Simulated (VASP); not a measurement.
Output of a VASP run:

OSZICAR:
```
       N       E                     dE             d eps       ncg     rms          rms(c)
DAV:   1     0.343236157828E+03    0.34324E+03   -0.20143E+04   960   0.140E+03
DAV:   2    -0.271010574302E+02   -0.37034E+03   -0.36577E+03  1272   0.477E+02
DAV:   3    -0.485471345576E+02   -0.21446E+02   -0.21397E+02  1632   0.105E+02
DAV:   4    -0.493405558578E+02   -0.79342E+00   -0.79293E+00  1520   0.167E+01
DAV:   5    -0.493585583890E+02   -0.18003E-01   -0.18002E-01  1456   0.191E+00    0.187E+01
DAV:   6    -0.409727050670E+02    0.83859E+01   -0.49195E+01  1368   0.479E+01    0.859E+00
DAV:   7    -0.407589580474E+02    0.21375E+00   -0.41224E+00  1344   0.133E+01    0.445E+00
DAV:   8    -0.407307807178E+02    0.28177E-01   -0.55029E-01  1712   0.596E+00    0.118E+00
DAV:   9    -0.407192189069E+02    0.11562E-01   -0.87682E-02  1400   0.247E+00    0.672E-01
DAV:  10    -0.407191193993E+02    0.99508E-04   -0.18055E-02  1400   0.106E+00    0.954E-02
DAV:  11    -0.407190443521E+02    0.75047E-04   -0.13351E-03  1424   0.250E-01    0.402E-02
DAV:  12    -0.407190679707E+02   -0.23619E-04   -0.13228E-04  1584   0.875E-02    0.190E-02
DAV:  13    -0.407190753597E+02   -0.73890E-05   -0.10349E-05  1456   0.277E-02    0.541E-03
DAV:  14    -0.407190750214E+02    0.33830E-06   -0.22450E-06  1104   0.130E-02
   1 F= -.40719075E+02 E0= -.40719075E+02  d E =-.573513E-11
```

OUTCAR:
```
------------------------ aborting loop because EDIFF is reached ----------------------------------------
  FORCE on cell =-STRESS in cart. coord.  units (eV):
  Direction    XX          YY          ZZ          XY          YZ          ZX
  --------------------------------------------------------------------------------------
  Total       -3.9097570     -3.9097570     -3.9097570      0.0000000      0.0000000     -0.0000000
  in kB      -96.3077276    -96.3077276    -96.3077276      0.0000000      0.0000000     -0.0000000
  external PRESSURE =     -96.3077276 kB  Pullay stress =       0.0000000 kB
  volume of cell :       65.04
      direct lattice vectors                 reciprocal lattice vectors
     4.021608000  0.000000000  0.000000000     0.248656756  0.000000000  0.000000000
     0.000000000  4.021608000  0.000000000     0.000000000  0.248656756  0.000000000
     0.000000000  0.000000000  4.021608000     0.000000000  0.000000000  0.248656756
 POSITION                                       TOTAL-FORCE (eV/Angst)
 -----------------------------------------------------------------------------------
      0.00000      0.00000      0.00000         0.000000      0.000000      0.000000
      2.01080      2.01080      2.01080         0.000000      0.000000      0.000000
      2.01080      0.00000      2.01080         0.000000      0.000000      0.000000
      0.00000      2.01080      2.01080         0.000000      0.000000      0.000000
      2.01080      2.01080      0.00000         0.000000      0.000000      0.000000
 -----------------------------------------------------------------------------------
    total drift:                                0.000000      0.000000      0.000000
  FREE ENERGIE OF THE ION-ELECTRON SYSTEM (eV)
  ---------------------------------------------------
  free  energy   TOTEN  =       -40.7190750214 eV

  energy  without entropy=      -40.7190750214  energy(sigma->0) =      -40.71907502
```
(Selected blocks of OUTCAR.)

File POSCAR:
```
KNbO3
1
    4.0216080000     0.0000000000     0.0000000000
    0.0000000000     4.0216080000     0.0000000000
    0.0000000000     0.0000000000     4.0216080000
K Nb O
1 1 3
Direct
  0.0000000000   0.0000000000   0.0000000000
  0.5000000000   0.5000000000   0.5000000000
  0.5000000000   0.0000000000   0.5000000000
  0.0000000000   0.5000000000   0.5000000000
  0.5000000000   0.5000000000   0.0000000000
```

Write an INCAR and KPOINTS that could have produced this output.

Several could match; the one computed here: the input of the run itself, PBEsol GGA, plane waves, VASP's PBE PAW potentials (set 64).

**INCAR**
```
! general
SYSTEM  = KNbO3
PREC    = Accurate
ENCUT   = 400
LREAL   = .FALSE.
LASPH   = .TRUE.

! electronic loop
EDIFF   = 1E-6
NELM    = 100
ALGO    = Normal
LMAXMIX = 4

! smearing
ISMEAR  = -1
SIGMA   = 0.02

! functional
GGA     = PS

! ions
ISIF    = 2

! output
LWAVE   = .FALSE.
LCHARG  = .FALSE.
```

### KPOINTS
```
Automatic mesh
0
Gamma
6 6 6
0 0 0
```

POTCAR, in this order: K_sv Nb_sv O (PBE.64 set). Program: vasp_std.

At this cut-off the stress carries a Pulay error, which pulls relaxed volumes low.

The structure is a typed KNbO3 crystal (Pm-3m). The cell was not relaxed at this level.
